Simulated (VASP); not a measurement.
These are PW91 GGA, VASP's PBE PAW potentials (set 64) (plane waves; VASP) values and carry that method's errors.

VASP input:

**INCAR**
```
SYSTEM = TiS2
PREC = Accurate
ENCUT = 520
EDIFF = 1E-7
NELM = 100
ALGO = Normal
LREAL = .FALSE.
LASPH = .TRUE.
ISMEAR = 1
SIGMA = 0.1
GGA = 91
LMAXMIX = 4
LWAVE = .FALSE.
LCHARG = .FALSE.
ISIF = 4
IBRION = 2
NSW = 30
EDIFFG = -0.01
```

### KPOINTS
```
Automatic
0
G
 10 10 5
```

**POSCAR**
```
TiS2
1
    1.7087196036    -2.9595895447     0.0000000000
    1.7087196036     2.9595895447     0.0000000000
    0.0000000000     0.0000000000     6.3660073488
Ti S
1 2
Direct
  0.0000000000   0.0000000000   0.0000000000
  0.3333330000   0.6666670000   0.2226251507
  0.6666670000   0.3333330000   0.7773748493
```

POTCAR, in this order: Ti_sv S (PBE.64 set). Program: vasp_std.

Output

**OUTCAR**
```
 ion  position               nearest neighbor table
   1  0.000  0.000  0.000-   2 2.43   3 2.43   3 2.43   2 2.43   3 2.43   2 2.43
   2  0.333  0.667  0.223-   1 2.43   1 2.43   1 2.43
   3  0.667  0.333  0.777-   1 2.43   1 2.43   1 2.43
  LATTYP: Found a hexagonal cell.
 ALAT       =     3.4174395323
 C/A-ratio  =     1.8628002891
 Subroutine PRICEL returns:
 Original cell was already a primitive cell.
 Subroutine GETGRP returns: Found 12 space group operations
The static configuration has the point symmetry D_3d.
The dynamic configuration has the point symmetry D_3d.
 Subroutine INISYM returns: Found 12 space group operations
 Subroutine IBZKPT returns following result:
 Found     58 irreducible k-points:

 Following reciprocal coordinates:
            Coordinates               Weight
  0.000000  0.000000  0.000000      1.000000
  0.100000  0.000000  0.000000      6.000000
  0.200000  0.000000  0.000000      6.000000
  0.300000 -0.000000  0.000000      6.000000
  0.400000 -0.000000  0.000000      6.000000
  0.500000  0.000000  0.000000      3.000000
  0.100000  0.100000  0.000000      6.000000
...
```

File OSZICAR:
```
       N       E                     dE             d eps       ncg     rms          rms(c)
DAV:   1     0.210258443145E+03    0.21026E+03   -0.11927E+04  1856   0.149E+03
DAV:   2    -0.171802332612E+01   -0.21198E+03   -0.20976E+03  2088   0.374E+02
DAV:   3    -0.232278493372E+02   -0.21510E+02   -0.21131E+02  2952   0.110E+02
DAV:   4    -0.238680569083E+02   -0.64021E+00   -0.63988E+00  2512   0.194E+01
DAV:   5    -0.238935858949E+02   -0.25529E-01   -0.25528E-01  2928   0.330E+00    0.146E+01
DAV:   6    -0.211100320621E+02    0.27836E+01   -0.42269E+01  2616   0.528E+01    0.117E+01
DAV:   7    -0.203082627691E+02    0.80177E+00   -0.22087E+01  2616   0.340E+01    0.587E+00
DAV:   8    -0.200884218781E+02    0.21984E+00   -0.47536E+00  2336   0.172E+01    0.319E+00
DAV:   9    -0.199985302986E+02    0.89892E-01   -0.59501E-01  2432   0.620E+00    0.762E-01
DAV:  10    -0.199972626132E+02    0.12677E-02   -0.42669E-02  2416   0.166E+00    0.397E-01
DAV:  11    -0.200019028141E+02   -0.46402E-02   -0.41702E-02  2744   0.143E+00    0.526E-01
DAV:  12    -0.199973929148E+02    0.45099E-02   -0.26867E-02  2720   0.117E+00    0.667E-02
DAV:  13    -0.199974667134E+02   -0.73799E-04   -0.28529E-04  1968   0.144E-01    0.465E-02
DAV:  14    -0.199974554279E+02    0.11285E-04   -0.15020E-04  2680   0.969E-02    0.138E-02
DAV:  15    -0.199974584686E+02   -0.30406E-05   -0.22077E-05  2472   0.286E-02    0.584E-03
DAV:  16    -0.199974589140E+02   -0.44542E-06   -0.33646E-06  2472   0.139E-02    0.396E-03
DAV:  17    -0.199974589083E+02    0.57203E-08   -0.65585E-07  1960   0.596E-03
   1 F= -.19997459E+02 E0= -.19997319E+02  d E =-.199975E+02
       N       E                     dE             d eps       ncg     rms          rms(c)
DAV:   1    -0.199976132425E+02   -0.15433E-03   -0.47429E-03  1904   0.841E-01    0.680E-02
DAV:   2    -0.199975759358E+02    0.37307E-04   -0.12279E-03  2232   0.257E-01    0.701E-02
DAV:   3    -0.199975187630E+02    0.57173E-04   -0.52962E-04  2504   0.176E-01    0.266E-02
DAV:   4    -0.199975042555E+02    0.14507E-04   -0.47606E-05  2320   0.512E-02    0.708E-03
DAV:   5    -0.199975040811E+02    0.17438E-06   -0.28491E-06  2120   0.139E-02    0.305E-03
DAV:   6    -0.199975041038E+02   -0.22668E-07   -0.40645E-07  2240   0.450E-03
   2 F= -.19997504E+02 E0= -.19997351E+02  d E =-.451955E-04
```

File OUTCAR:
```
------------------------ aborting loop because EDIFF is reached ----------------------------------------
  FORCE on cell =-STRESS in cart. coord.  units (eV):
  Direction    XX          YY          ZZ          XY          YZ          ZX
  --------------------------------------------------------------------------------------
  Total       -0.0298732     -0.0298733      0.0103221      0.0000000     -0.0000000      0.0000000
  in kB       -0.7433505     -0.7433507      0.2568490      0.0000000     -0.0000000      0.0000000
  external PRESSURE =      -0.4099507 kB  Pullay stress =       0.0000000 kB
  volume of cell :       64.39
      direct lattice vectors                 reciprocal lattice vectors
     1.708082864 -2.958486679 -0.000000000     0.292725845 -0.169005324  0.000000000
     1.708082864  2.958486679  0.000000000     0.292725845  0.169005324  0.000000000
     0.000000000  0.000000000  6.370754476     0.000000000 -0.000000000  0.156967280
  FREE ENERGIE OF THE ION-ELECTRON SYSTEM (eV)
  ---------------------------------------------------
  free  energy   TOTEN  =       -19.9975041038 eV

  energy  without entropy=      -19.9970449894  energy(sigma->0) =      -19.99735107

 reached required accuracy - stopping structural energy minimisation
```
(Selected blocks of OUTCAR.)

File CONTCAR:
```
TiS2
   1.00000000000000
     1.7080828643350745   -2.9584866793949760   -0.0000000000000000
     1.7080828643350745    2.9584866793949760    0.0000000000000000
     0.0000000000000000    0.0000000000000000    6.3707544757722712
  Ti              S
     1     2
Direct
     1.0000000000000000    1.0000000000000000    0.0000000000000000
     0.3333330000000032    0.6666669999999968    0.2227002749408962
     0.6666669999999968    0.3333330000000032    0.7772997250591038
```

Without a dispersion term in the relaxation, distances and binding between the weakly bound layers, chains or molecules are unreliable, and so is what depends on them.

The compound is TiS2 in the 1T layered structure. This run relaxes it. Symmetry was kept, so distortions that lower it aren't found.
